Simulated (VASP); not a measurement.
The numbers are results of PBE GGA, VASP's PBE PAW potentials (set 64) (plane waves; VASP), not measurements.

A VASP calculation is set up with these files.

KPOINTS:
```
Automatic
0
gamma
5 3 1
0 0 0
```

File POSCAR:
```
PbTe(110) slab
33.8266360
  0.1372914050   0.0000000000   0.0000000000
  0.0000000000   0.1941593587   0.0000000000
  0.0000000000   0.0000000000   1.0000000139
Te Pb
8 8
direct
  0.5000000000   0.0000000000   0.3263685917
  0.0000000000   0.5000000000   0.2563925228
  0.5000000000   0.0000000000   0.4658789099
  0.0000000000   0.5000000000   0.3959368864
  0.5000000000   0.0000000000   0.6040631136
  0.0000000000   0.5000000000   0.5341210901
  0.5000000000   0.0000000000   0.7436074772
  0.0000000000   0.5000000000   0.6736314083
  0.0000000000   0.0000000000   0.2656775921
  0.5000000000   0.5000000000   0.3181590398
  0.0000000000   0.0000000000   0.4026107704
  0.5000000000   0.5000000000   0.4595187021
  0.0000000000   0.0000000000   0.5404812979
  0.5000000000   0.5000000000   0.5973892296
  0.0000000000   0.0000000000   0.6818409602
  0.5000000000   0.5000000000   0.7343224079
```

INCAR:
```
! general
SYSTEM  = PbTe(110) slab
PREC    = Normal
ENCUT   = 400
LREAL   = .FALSE.   ! projection in real space or not
LASPH   = .TRUE.

! electronic loop
EDIFF   = 1E-6   ! SCF stop (eV)
NELM    = 100
NELMIN  = 4
ALGO    = Normal   ! blocked Davidson
LMAXMIX = 4

! smearing
ISMEAR  = 0
SIGMA   = 0.05   ! width (eV)

! functional
GGA     = PE

! output
LWAVE   = .FALSE.
LCHARG  = .FALSE.
LORBIT  = 11
LVHAR   = .TRUE.

! other
LDIPOL  = .TRUE.
IDIPOL  = 3
DIPOL   = 0.5 0.5 0.5
```

POTCAR, in this order: Te Pb_d (PBE.64 set). Program: vasp_std. Read from the step before: WAVECAR.

Q: Predict the energy per atom (σ→0).

A: 
energy per atom (σ→0): -3.712 eV/atom

OSZICAR:
```
       N       E                     dE             d eps       ncg     rms          rms(c)
DAV:   1    -0.593994812409E+02   -0.59399E+02   -0.13097E-04  1576   0.552E-02    0.186E-02
DAV:   2    -0.593994633700E+02    0.17871E-04   -0.38016E-05  1392   0.373E-02    0.781E-03
DAV:   3    -0.593994610775E+02    0.22925E-05   -0.13461E-05  1160   0.111E-02    0.691E-03
DAV:   4    -0.593994610211E+02    0.56414E-07   -0.15993E-06   840   0.499E-03
   1 F= -.59399461E+02 E0= -.59399461E+02  d E =-.119781E-16
```

The cell is a thin slab with vacuum, built from PbTe (rock salt): (110) face.
